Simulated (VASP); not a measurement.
Calculation: PBEsol GGA, VASP's PBE PAW potentials (set 64) (plane waves; VASP).

The input files of a VASP run:

**POSCAR**
```
YN
1
    0.0000000000     2.8188000000     2.8188000000
    2.8188000000     0.0000000000     2.8188000000
    2.8188000000     2.8188000000     0.0000000000
Y N
1 1
Direct
  0.0000000000   0.0000000000   0.0000000000
  0.5000000000   0.5000000000   0.5000000000
```

**INCAR**
```
! general
SYSTEM =YN
PREC   =Accurate
ENCUT  =520   ! plane-wave cut-off (eV)
LREAL  =.FALSE.
LASPH  =.TRUE.   ! aspherical one-centre terms

! electronic loop
EDIFF  =1E-6
NELM   =100   ! most electronic steps
ALGO   =Normal   ! blocked Davidson
LMAXMIX=4

! smearing
ISMEAR =1
SIGMA  =0.1   ! width (eV)

! functional
GGA    =PS   ! PBEsol

! ions
IBRION =2
NSW    =60
ISIF   =3
EDIFFG =-0.01

! output
LWAVE  =.FALSE.
LCHARG =.FALSE.
```

KPOINTS:
```
Automatic mesh
0
Gamma
10 10 10
0 0 0
```

POTCAR, in this order: Y_sv N (PBE.64 set). Program: vasp_std.

The resulting files:

**OSZICAR**
```
       N       E                     dE             d eps       ncg     rms          rms(c)
DAV:   1     0.520132068996E+02    0.52013E+02   -0.82662E+03  1128   0.127E+03
DAV:   2    -0.165010626665E+02   -0.68514E+02   -0.62932E+02  1472   0.233E+02
DAV:   3    -0.206531753320E+02   -0.41521E+01   -0.41053E+01  1472   0.496E+01
DAV:   4    -0.208337531802E+02   -0.18058E+00   -0.18042E+00  1624   0.969E+00
DAV:   5    -0.208362822601E+02   -0.25291E-02   -0.25287E-02  1472   0.112E+00    0.153E+01
DAV:   6    -0.176187901823E+02    0.32175E+01   -0.23675E+01  1460   0.259E+01    0.195E+01
DAV:   7    -0.170391125757E+02    0.57968E+00   -0.27484E+00  1492   0.103E+01    0.143E+01
DAV:   8    -0.169443987590E+02    0.94714E-01   -0.68815E-01  1272   0.688E+00    0.247E+00
DAV:   9    -0.169279004546E+02    0.16498E-01   -0.73598E-02  1424   0.221E+00    0.111E+00
DAV:  10    -0.169284704148E+02   -0.56996E-03   -0.24036E-03  1544   0.428E-01    0.586E-01
DAV:  11    -0.169285311919E+02   -0.60777E-04   -0.79903E-04  1360   0.275E-01    0.664E-02
DAV:  12    -0.169285423224E+02   -0.11130E-04   -0.86335E-05  1396   0.912E-02    0.120E-02
DAV:  13    -0.169285423377E+02   -0.15281E-07   -0.59022E-06  1560   0.219E-02
   1 F= -.16928542E+02 E0= -.16928555E+02  d E =-.169285E+02
       N       E                     dE             d eps       ncg     rms          rms(c)
DAV:   1    -0.585939802381E+02   -0.41665E+02   -0.10448E+03  1148   0.325E+02    0.880E+01
DAV:   2    -0.257136357403E+02    0.32880E+02   -0.41738E+01  1192   0.684E+01    0.232E+01
DAV:   3    -0.180949994022E+02    0.76186E+01   -0.17047E+01  1612   0.381E+01    0.154E+01
DAV:   4    -0.178710436634E+02    0.22396E+00   -0.27133E+00  1748   0.119E+01    0.113E+01
DAV:   5    -0.182677911233E+02   -0.39675E+00   -0.79005E-01  1780   0.428E+00    0.941E-01
DAV:   6    -0.182877226036E+02   -0.19931E-01   -0.35632E-02  1748   0.167E+00    0.108E+00
DAV:   7    -0.183205111790E+02   -0.32789E-01   -0.66026E-02  1912   0.160E+00    0.482E-01
DAV:   8    -0.183203098122E+02    0.20137E-03   -0.24103E-03  1296   0.538E-01    0.112E-01
DAV:   9    -0.183203531078E+02   -0.43296E-04   -0.92243E-05  1308   0.108E-01    0.278E-02
DAV:  10    -0.183203561115E+02   -0.30037E-05   -0.40826E-05  1812   0.389E-02    0.151E-02
DAV:  11    -0.183203567829E+02   -0.67137E-06   -0.59328E-06  1680   0.160E-02
   2 F= -.18320357E+02 E0= -.18320373E+02  d E =-.139181E+01
       N       E                     dE             d eps       ncg     rms          rms(c)
DAV:   1    -0.229304584708E+02   -0.46101E+01   -0.90136E+01  1456   0.855E+01    0.250E+01
DAV:   2    -0.198243835733E+02    0.31061E+01   -0.13705E+01  1768   0.292E+01    0.131E+01
DAV:   3    -0.188925652472E+02    0.93182E+00   -0.72041E+00  1692   0.174E+01    0.133E+01
DAV:   4    -0.189650727468E+02   -0.72507E-01   -0.48110E-01  1484   0.639E+00    0.876E+00
DAV:   5    -0.191279435562E+02   -0.16287E+00   -0.18900E-01  1388   0.455E+00    0.185E+00
DAV:   6    -0.191424983802E+02   -0.14555E-01   -0.14381E-01  1796   0.236E+00    0.395E-01
DAV:   7    -0.191408344962E+02    0.16639E-02   -0.49550E-03  1412   0.717E-01    0.287E-01
DAV:   8    -0.191412794404E+02   -0.44494E-03   -0.11814E-03  1352   0.348E-01    0.106E-01
DAV:   9    -0.191412727406E+02    0.66998E-05   -0.14858E-04  1284   0.138E-01    0.185E-02
DAV:  10    -0.191412719457E+02    0.79497E-06   -0.81935E-06  1388   0.336E-02
   3 F= -.19141272E+02 E0= -.19141250E+02  d E =-.221273E+01
       N       E                     dE             d eps       ncg     rms          rms(c)
DAV:   1    -0.191511975980E+02   -0.99249E-02   -0.17671E-01  1588   0.365E+00    0.986E-01
DAV:   2    -0.191442371554E+02    0.69604E-02   -0.14095E-02  1400   0.115E+00    0.394E-01
DAV:   3    -0.191428042490E+02    0.14329E-02   -0.82214E-03  1760   0.614E-01    0.442E-01
DAV:   4    -0.191428646445E+02   -0.60395E-04   -0.61940E-04  1632   0.206E-01    0.293E-01
DAV:   5    -0.191431311269E+02   -0.26648E-03   -0.33857E-04  1856   0.115E-01    0.319E-02
DAV:   6    -0.191431333436E+02   -0.22168E-05   -0.44019E-05  1696   0.527E-02    0.304E-02
DAV:   7    -0.191431411021E+02   -0.77585E-05   -0.81127E-06  1472   0.295E-02    0.309E-03
DAV:   8    -0.191431408608E+02    0.24137E-06   -0.76592E-07   964   0.765E-03
   4 F= -.19143141E+02 E0= -.19143112E+02  d E =-.221460E+01
       N       E                     dE             d eps       ncg     rms          rms(c)
DAV:   1    -0.191506460357E+02   -0.75049E-02   -0.18445E-01  1572   0.374E+00    0.102E+00
DAV:   2    -0.191433874819E+02    0.72586E-02   -0.14656E-02  1392   0.118E+00    0.410E-01
DAV:   3    -0.191418854801E+02    0.15020E-02   -0.86274E-03  1760   0.631E-01    0.455E-01
DAV:   4    -0.191419495544E+02   -0.64074E-04   -0.63995E-04  1624   0.210E-01    0.302E-01
DAV:   5    -0.191422274145E+02   -0.27786E-03   -0.35507E-04  1852   0.119E-01    0.336E-02
DAV:   6    -0.191422292973E+02   -0.18828E-05   -0.45777E-05  1700   0.542E-02    0.319E-02
DAV:   7    -0.191422374509E+02   -0.81536E-05   -0.88304E-06  1480   0.309E-02    0.339E-03
DAV:   8    -0.191422372045E+02    0.24648E-06   -0.84585E-07  1036   0.811E-03
   5 F= -.19142237E+02 E0= -.19142202E+02  d E =-.221369E+01
       N       E                     dE             d eps       ncg     rms          rms(c)
DAV:   1    -0.191667255161E+02   -0.24488E-01   -0.53881E-01  1572   0.636E+00    0.172E+00
DAV:   2    -0.191453639941E+02    0.21362E-01   -0.44555E-02  1404   0.205E+00    0.709E-01
DAV:   3    -0.191409919172E+02    0.43721E-02   -0.27147E-02  1748   0.109E+00    0.783E-01
DAV:   4    -0.191412171917E+02   -0.22527E-03   -0.17035E-03  1576   0.345E-01    0.523E-01
DAV:   5    -0.191420197378E+02   -0.80255E-03   -0.10526E-03  1868   0.212E-01    0.597E-02
DAV:   6    -0.191420289275E+02   -0.91896E-05   -0.14440E-04  1700   0.951E-02    0.552E-02
DAV:   7    -0.191420420929E+02   -0.13165E-04   -0.25662E-05  1452   0.543E-02    0.541E-03
DAV:   8    -0.191420426969E+02   -0.60401E-06   -0.21754E-06  1164   0.128E-02
   6 F= -.19142043E+02 E0= -.19142019E+02  d E =0.194508E-03
       N       E                     dE             d eps       ncg     rms          rms(c)
DAV:   1    -0.191499793544E+02   -0.79373E-02   -0.14854E-01  1572   0.335E+00    0.907E-01
DAV:   2    -0.191441203955E+02    0.58590E-02   -0.11862E-02  1404   0.106E+00    0.363E-01
DAV:   3    -0.191429069801E+02    0.12134E-02   -0.69228E-03  1752   0.564E-01    0.405E-01
DAV:   4    -0.191429576784E+02   -0.50698E-04   -0.52123E-04  1636   0.189E-01    0.269E-01
DAV:   5    -0.191431818777E+02   -0.22420E-03   -0.28233E-04  1852   0.106E-01    0.294E-02
DAV:   6    -0.191431837615E+02   -0.18839E-05   -0.37617E-05  1700   0.486E-02    0.277E-02
DAV:   7    -0.191431903560E+02   -0.65944E-05   -0.67873E-06  1464   0.271E-02    0.287E-03
DAV:   8    -0.191431901285E+02    0.22746E-06   -0.62562E-07   880   0.702E-03
   7 F= -.19143190E+02 E0= -.19143160E+02  d E =-.952924E-03
```

**OUTCAR**
```
------------------------ aborting loop because EDIFF is reached ----------------------------------------
  FORCE on cell =-STRESS in cart. coord.  units (eV):
  Direction    XX          YY          ZZ          XY          YZ          ZX
  --------------------------------------------------------------------------------------
  Total       -0.0007098     -0.0007098     -0.0007098      0.0000000      0.0000000      0.0000000
  in kB       -0.0397696     -0.0397696     -0.0397696      0.0000000      0.0000000      0.0000000
  external PRESSURE =      -0.0397696 kB  Pullay stress =       0.0000000 kB
  volume of cell :       28.59
      direct lattice vectors                 reciprocal lattice vectors
    -0.000000000  2.427062675  2.427062675    -0.206010337  0.206010337  0.206010337
     2.427062675 -0.000000000  2.427062675     0.206010337 -0.206010337  0.206010337
     2.427062675  2.427062675 -0.000000000     0.206010337  0.206010337 -0.206010337
 POSITION                                       TOTAL-FORCE (eV/Angst)
 -----------------------------------------------------------------------------------
     -0.00000      0.00000      0.00000        -0.000000     -0.000000     -0.000000
      2.42706      2.42706      2.42706         0.000000      0.000000      0.000000
 -----------------------------------------------------------------------------------
    total drift:                                0.000000      0.000000      0.000000
  FREE ENERGIE OF THE ION-ELECTRON SYSTEM (eV)
  ---------------------------------------------------
  free  energy   TOTEN  =       -19.1431901285 eV

  energy  without entropy=      -19.1430987172  energy(sigma->0) =      -19.14315966

 reached required accuracy - stopping structural energy minimisation
```
(Selected blocks of OUTCAR.)

**CONTCAR**
```
YN
   1.00000000000000
    -0.0000000000000000    2.4270626748662116    2.4270626748662116
     2.4270626748662116   -0.0000000000000000    2.4270626748662116
     2.4270626748662116    2.4270626748662116   -0.0000000000000000
  Y               N
     1     1
Direct
     0.0000000000000000    0.0000000000000000    0.0000000000000000
     0.5000000000000000    0.5000000000000000    0.5000000000000000
```

### OUTCAR
```
 val. band max:        4.1343435585   @ k =   0.0000   0.0000   0.0000

 cond. band min:       4.2045675124   @ k =   0.5000   0.5000   0.0000


 Fermi energy:         4.1691033534

 k-point     1 :       0.0000    0.0000    0.0000
  band No.  band energies     occupation
      1     -36.4645      2.00000
      2     -16.1138      2.00000
      3     -16.1138      2.00000
      4     -16.1138      2.00000
      5      -8.7863      2.00000
      6       4.1343      1.55078
      7       4.1343      1.55078
      8       4.1343      1.55077
      9       7.2610      0.00000
     10       7.2610      0.00000
     11       7.2610      0.00000
     12       8.4069      0.00000

 k-point     2 :       0.1000    0.0000    0.0000
  band No.  band energies     occupation
      1     -36.4519      2.00000
      2     -16.2526      2.00000
      3     -16.1226      2.00000
      4     -16.1226      2.00000
      5      -8.5961      2.00000
      6       3.4933      2.00000
      7       3.7802      2.00000
      8       3.7802      2.00000
      9       7.3399      0.00000
     10       7.5153      0.00000
     11       7.5153      0.00000
     12       8.9906      0.00000

 k-point     3 :       0.2000    0.0000    0.0000
  band No.  band energies     occupation
      1     -36.4185      2.00000
      2     -16.5911      2.00000
      3     -16.1455      2.00000
      4     -16.1455      2.00000
      5      -8.1145      2.00000
      6       2.2573      2.00000
      7       3.0672      2.00000
      8       3.0672      2.00000
      9       7.5674      0.00000
     10       8.1906      0.00000
     11       8.1906      0.00000
     12      10.2151      0.00000

 k-point     4 :       0.3000    0.0000    0.0000
  band No.  band energies     occupation
      1     -36.3769      2.00000
      2     -16.9702      2.00000
      3     -16.1736      2.00000
      4     -16.1736      2.00000
      5      -7.5353      2.00000
      6       1.0781      2.00000
...
```

Energy and stress use the plane-wave basis of the starting cell.

The structure was generated: YN was put into the rock salt type (Fm-3m), which need not be its known phase. This run relaxes it. Symmetry was kept, so distortions that lower it aren't found.
